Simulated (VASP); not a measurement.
# Li3Y5 (R-3m) in VASP: relaxation of volume and atoms at fixed shape with PBEsol

Aim: the relaxation of volume and atoms at fixed shape of Li3Y5 with PBEsol.

Everything below comes from runs of VASP 6.6.1. Logs are shortened: lines on timing, memory, paths and dates and some standing lists are left out, and cuts for length are marked.

## (1) The cell of the first run

The structure is trigonal, space group R-3m (No. 166). Conventional cell: a = 6.843 Å, b = 6.843 Å, c = 16.762 Å, α = 90.00°, β = 90.00°, γ = 120.00°. Within 4.5 Å of Li (site symmetry 2/m) lie 4 Li at 3.42 Å and 8 Y at 3.42 Å. Y (site symmetry -3m) has 6 Li at 3.42 Å and 6 Y at 3.42 Å within 4.5 Å. Y (site symmetry 2/m) has 4 Li at 3.42 Å and 8 Y at 3.42 Å within 4.5 Å. Within 4.5 Å of Y (site symmetry -3m) lie 6 Li at 3.42 Å and 6 Y at 3.42 Å.

## (2) Relaxation of volume and atoms at fixed shape, PBEsol

Contents of INCAR:

```
SYSTEM = Li3Y5
  PREC = Accurate
  ENCUT = 750
  EDIFF = 1E-7
  ISMEAR = 0
  SIGMA = 0.05
  LREAL = .False.
  LASPH = .True.
  NELM = 120
  ALGO = Normal
  ISIF = 8
  LWAVE = .False.
  LCHARG = .False.
  GGA = PS
  IBRION = 2
  NSW = 80
  EDIFFG = -0.01
  GGA_COMPAT = .False.
  NELMIN = 4
```

Contents of KPOINTS:

```
regular mesh
0
Gamma
  5 5 5
  0 0 0
```

Contents of POSCAR:

```
Li3Y5
1.0
    0.0000000000      4.8387500000      4.8387500000
    4.8387500000      0.0000000000      4.8387500000
    4.8387500000      4.8387500000      0.0000000000
Li Y
3 5
Direct
    0.0000000000      0.0000000000      0.0000000000
    0.0000000000      0.0000000000      0.5000000000
    0.5000000000      0.0000000000      0.0000000000
    0.0000000000      0.5000000000      0.0000000000
    0.0000000000      0.5000000000      0.5000000000
    0.5000000000      0.0000000000      0.5000000000
    0.5000000000      0.5000000000      0.0000000000
    0.5000000000      0.5000000000      0.5000000000
```

Potentials or basis: VASP PAW PBE potentials, release 64 (Li_sv, Y_sv).

Started as:

```console
$ cat potpaw_PBE.64/Li_sv/POTCAR potpaw_PBE.64/Y_sv/POTCAR > POTCAR
$ mpirun -np 1 vasp_std > vasp.out
```

OUTCAR:

```text
SYSTEM = Li3Y5
   PREC = Accurate
   ENCUT = 750
   EDIFF = 1E-7
   ISMEAR = 0
   LREAL = .False.
   LASPH = .True.
   NELM = 120
   ISIF = 8
   GGA = PS
   IBRION = 2
   NSW = 80
   EDIFFG = -0.01
   NELMIN = 4

 ion  position               nearest neighbor table
   1  0.000  0.000  0.000-   4 3.42   5 3.42   6 3.42   4 3.42   5 3.42   7 3.42   6 3.42   7 3.42

   2  0.000  0.000  0.500-   5 3.42   6 3.42   4 3.42   4 3.42   5 3.42   8 3.42   6 3.42   8 3.42

   3  0.500  0.000  0.000-   6 3.42   7 3.42   6 3.42   8 3.42   4 3.42   7 3.42   8 3.42   4 3.42

   4  0.000  0.500  0.000-   1 3.42   5 3.42   7 3.42   2 3.42   5 3.42   8 3.42   1 3.42   2 3.42
                             3 3.42   3 3.42   7 3.42   8 3.42
   5  0.000  0.500  0.500-   2 3.42   4 3.42   8 3.42   1 3.42   4 3.42   7 3.42   1 3.42   2 3.42
                             6 3.42   6 3.42   7 3.42   8 3.42
   6  0.500  0.000  0.500-   2 3.42   3 3.42   8 3.42   1 3.42   3 3.42   7 3.42   5 3.42   7 3.42
                             8 3.42   1 3.42   2 3.42   5 3.42
   7  0.500  0.500  0.000-   3 3.42   4 3.42   8 3.42   5 3.42   6 3.42   8 3.42   1 3.42   3 3.42
                             6 3.42   1 3.42   4 3.42   5 3.42
   8  0.500  0.500  0.500-   5 3.42   6 3.42   7 3.42   3 3.42   4 3.42   7 3.42   2 3.42   3 3.42
                             6 3.42   2 3.42   4 3.42   5 3.42

  LATTYP: Found a face centered cubic cell.
 ALAT       =     9.6775000000

  Lattice vectors:

 A1 = (   0.0000000000,   4.8387500000,   4.8387500000)
 A2 = (   4.8387500000,   0.0000000000,   4.8387500000)
 A3 = (   4.8387500000,   4.8387500000,   0.0000000000)

Analysis of symmetry for initial positions (statically):
=====================================================================
 Subroutine PRICEL returns:
 Original cell was already a primitive cell.

 Routine SETGRP: Setting up the symmetry group for a
 face centered cubic supercell.

 Subroutine GETGRP returns: Found 12 space group operations
 (whereof  4 operations were pure point group operations)
 out of a pool of 48 trial point group operations.

The static configuration has the point symmetry C_2h.
 The point group associated with its full space group is D_3d.

Analysis of symmetry for dynamics (positions and initial velocities):
=====================================================================
 Subroutine PRICEL returns:
 Original cell was already a primitive cell.

 Routine SETGRP: Setting up the symmetry group for a
 face centered cubic supercell.

 Subroutine GETGRP returns: Found 12 space group operations
 (whereof  4 operations were pure point group operations)
 out of a pool of 48 trial point group operations.

The dynamic configuration has the point symmetry C_2h.
 The point group associated with its full space group is D_3d.

 Subroutine INISYM returns: Found 12 space group operations
 (whereof  4 operations are pure point group operations),
 and found     1 'primitive' translations

----------------------------------------------------------------------------------------

                                     Primitive cell

  volume of cell :     226.5842

  direct lattice vectors                    reciprocal lattice vectors
     0.000000000  4.838750000  4.838750000    -0.103332472  0.103332472  0.103332472
     4.838750000  0.000000000  4.838750000     0.103332472 -0.103332472  0.103332472
     4.838750000  4.838750000  0.000000000     0.103332472  0.103332472 -0.103332472

  length of vectors
     6.843025875  6.843025875  6.843025875     0.178977092  0.178977092  0.178977092

  position of ions in fractional coordinates (direct lattice)
     0.000000000  0.000000000  0.000000000
     0.000000000  0.000000000  0.500000000
     0.500000000  0.000000000  0.000000000
     0.000000000  0.500000000  0.000000000
     0.000000000  0.500000000  0.500000000
     0.500000000  0.000000000  0.500000000
     0.500000000  0.500000000  0.000000000
     0.500000000  0.500000000  0.500000000

  ion indices of the primitive-cell ions
   primitive index   ion index
                 1           1
                 2           2
                 3           3
                 4           4
                 5           5
                 6           6
                 7           7
                 8           8

----------------------------------------------------------------------------------------

 KPOINTS: regular mesh

Automatic generation of k-mesh.
 Grid dimensions read from file:
 generate k-points for:    5    5    5

 Generating k-lattice:

  Cartesian coordinates                     Fractional coordinates (reciprocal lattice)
    -0.020666494  0.020666494  0.020666494     0.200000000  0.000000000  0.000000000
     0.020666494 -0.020666494  0.020666494     0.000000000  0.200000000  0.000000000
     0.020666494  0.020666494 -0.020666494     0.000000000  0.000000000  0.200000000

  Length of vectors
     0.035795418  0.035795418  0.035795418

  Shift w.r.t. Gamma in fractional coordinates (k-lattice)
     0.000000000  0.000000000  0.000000000

 Subroutine IBZKPT returns following result:
 ===========================================

 Found     19 irreducible k-points:

 Following reciprocal coordinates:
            Coordinates               Weight
  0.000000  0.000000  0.000000      1.000000
  0.200000  0.000000  0.000000      6.000000
  0.000000  0.200000  0.000000      2.000000
  0.400000  0.000000  0.000000      6.000000
  0.000000  0.400000  0.000000      2.000000
  0.200000  0.200000  0.000000      6.000000
[... 11 lines left out ...]
 -0.400000  0.400000  0.200000     12.000000
  0.200000 -0.400000  0.400000     12.000000
   k-points           NKPTS =     19   k-points in BZ     NKDIM =     19   number of bands    NBANDS=     38
   number of dos      NEDOS =    301   number of ions     NIONS =      8
   total plane-waves  NPLWV = 262144
   dimension x,y,z NGX =    64 NGY =   64 NGZ =   64
   dimension x,y,z NGXF=   128 NGYF=  128 NGZF=  128
   ions per type =               3   5
   NGX,Y,Z   is equivalent  to a cutoff of  15.55, 15.55, 15.55 a.u.
   NGXF,Y,Z  is equivalent  to a cutoff of  31.10, 31.10, 31.10 a.u.
 SYSTEM =  Li3Y5
   PREC   = accura    normal or accurate (medium, high low for compatibility)
   ISTART =      0    job   : 0-new  1-cont  2-samecut
   ICHARG =      2    charge: 1-file 2-atom 10-const
   ISPIN  =      1    spin polarized calculation?
   LNONCOLLINEAR =      F non collinear calculations
   LSORBIT =      F    spin-orbit coupling
   LASPH  =      T    aspherical Exc in radial PAW
   ENCUT  =  750.0 eV  55.12 Ry    7.42 a.u.  15.28 15.28 15.28*2*pi/ulx,y,z
   NELM   =    120;   NELMIN=  4; NELMDL= -5     # of ELM steps
   EDIFF  = 0.1E-06   stopping-criterion for ELM
   LREAL  =      F    real-space projection
   EDIFFG = -.1E-01   stopping-criterion for IOM
   NSW    =     80    number of steps for IOM
   IBRION =      2    ionic relax: 0-MD 1-quasi-New 2-CG
   NFREE  =      1    steps in history (QN), initial steepest desc. (CG)
   ISIF   =      8    stress and relaxation
   ISYM   =      2    0-nonsym 1-usesym 2-fastsym
   POTIM  = 0.5000    time-step for ionic-motion
   TEBEG  =    0.0;   TEEND  =   0.0 temperature during run
   PSTRESS=    0.0 pullay stress
   NELECT =      64.0000    total number of electrons
   NUPDOWN=      -1.0000    fix difference up-down
   EMIN   =  10.00;   EMAX   =-10.00  energy-range for DOS
   EFERMI =   0.00;   METHOD = LEGACY
   ISMEAR =     0;   SIGMA  =   0.05  broadening in eV -4-tet -1-fermi 0-gaus
   EFERMI_NEDOS =   21; number of points for ismear=-14 and -15
   IALGO  =     38    algorithm
   IMIX   =      4    mixing-type and parameters
     AMIX     =   0.40;   BMIX     =  1.00
     AMIX_MAG =   1.60;   BMIX_MAG =  1.00
  volume/ion in A,a.u.               =      28.32       191.13
  Fermi-wavevector in a.u.,A,eV,Ry     =   1.074134  2.029818 15.697899  1.153763
  Thomas-Fermi vector in A             =   2.209953
   LORBIT       =      0    0 simple, 1 ext, 2 COOP (PROOUT), +10 PAW based schemes
   GGA     = PS    functional components
   LHFCALC =     F    Hartree Fock is set to
   AEXX    =    0.0000 exact exchange contribution
   IVDW    =     0    specifies the selected vdW correction
   LEPSILON=     F    determine dielectric tensor
   LRPA    =     F    only Hartree local field effects (RPA)
 conjugate gradient relaxation of ions
 non-spin polarized calculation
 Gauss-broadening in eV      SIGMA  =   0.05
  energy-cutoff  :      750.00
  volume of cell :      226.58
 maximum number of plane-waves:     10596
 NGX is ok and might be reduce to    64
   NGX = 31   NGY = 31   NGZ = 31

--------------------------------------- Ionic step        1  -------------------------------------------

 number of electron      64.0000006 magnetization

 Free energy of the ion-electron system (eV)
  ---------------------------------------------------
  ext. energy  EPLUGINS =         0.00000000
  ---------------------------------------------------
  free energy    TOTEN  =       -38.40642710 eV

  energy without entropy =      -38.39064931  energy(sigma->0) =      -38.39853821

------------------------ aborting loop because EDIFF is reached ----------------------------------------

  FORCE on cell =-STRESS in cart. coord.  units (eV):
  Direction    XX          YY          ZZ          XY          YZ          ZX
  --------------------------------------------------------------------------------------
  -------------------------------------------------------------------------------------
  Total       -1.1509404     -1.1509404     -1.1509404      0.1405775      0.1405775     -0.1405775
  in kB       -8.1383034     -8.1383034     -8.1383034      0.9940241      0.9940241     -0.9940241
  external PRESSURE =      -8.1383034 kB  Pullay stress =       0.0000000 kB
[... 69 lines left out ...]
  energy  without entropy=      -38.4063928549  energy(sigma->0) =      -38.41398942

--------------------------------------- Ionic step        3  -------------------------------------------

 number of electron      64.0000004 magnetization

 Free energy of the ion-electron system (eV)
  ---------------------------------------------------
  ext. energy  EPLUGINS =         0.00000000
  ---------------------------------------------------
  free energy    TOTEN  =       -38.42272089 eV

  energy without entropy =      -38.40770635  energy(sigma->0) =      -38.41521362

 E-fermi :   2.3652     XC(G=0):  -8.9115

 val. band max:        2.3557154279   @ k =   0.2000   0.0000  -0.4000
 cond. band min:       2.3747810565   @ k =   0.4000   0.0000  -0.4000
 fundamental gap:      0.0190656287
 Fermi energy:         2.3651620872

 k-point     1 :       0.0000    0.0000    0.0000
  band No.  band energies     occupation
      1     -42.9667      2.00000
      2     -42.9637      2.00000
      3     -42.9637      2.00000
      4     -40.5413      2.00000
      5     -40.4091      2.00000
      6     -40.1351      2.00000
[... 803 lines left out ...]
  FREE ENERGIE OF THE ION-ELECTRON SYSTEM (eV)
  ---------------------------------------------------
  free  energy   TOTEN  =       -38.4227208910 eV

  energy  without entropy=      -38.4077063533  energy(sigma->0) =      -38.41521362

 reached required accuracy - stopping structural energy minimisation
```

It took 30 min on 1 thread of Intel Xeon Platinum 8259CL at 2.50GHz (Skylake/Cascade Lake), shared host; peak memory 0.74 GiB.

What came out:

```yaml
Free_energy: -38.4227 eV
Relaxed_volume: 27.50 Å³/atom
Relaxed_cell: a = 6.776 Å, b = 6.776 Å, c = 6.776 Å, α = 60.00°, β = 60.00°, γ = 60.00°
Space_group_after_relaxing_to_0.1_Å: R-3m (No. 166)
Energy_gained_by_relaxing: 2.0 meV/atom
Ionic_steps: 3
Pressure_after_relaxing: 0.0 GPa
Band_gap_on_the_k_mesh: zero (bands 32 and 33 overlap by 0.17 eV)
```

Step by step:
| step | energy change (eV) | largest force (eV/Å) | pressure (GPa) | volume (Å³) |
| --- | --- | --- | --- | --- |
| 1 | 0.0000 | 0.0000 | -0.81 | 226.58 |
| 2 | -0.0152 | 0.0000 | -0.23 | 221.90 |
| 3 | -0.0163 | 0.0000 | 0.02 | 220.02 |

Final structure:
```yaml
crystal:
  lattice:
    - [0.00000, 4.79156, 4.79156]
    - [4.79156, 0.00000, 4.79156]
    - [4.79156, 4.79156, 0.00000]
  atoms:
    - { symbol: Li, position: [0.00000, 0.00000, 0.00000] }
    - { symbol: Li, position: [0.00000, 0.00000, 0.50000] }
    - { symbol: Li, position: [0.50000, 0.00000, 0.00000] }
    - { symbol: Y, position: [0.00000, 0.50000, 0.00000] }
    - { symbol: Y, position: [0.00000, 0.50000, 0.50000] }
    - { symbol: Y, position: [0.50000, 0.00000, 0.50000] }
    - { symbol: Y, position: [0.50000, 0.50000, 0.00000] }
    - { symbol: Y, position: [0.50000, 0.50000, 0.50000] }
```

Caveat: the PAW data sets were made with another functional, which shifts forces and pressure a little.
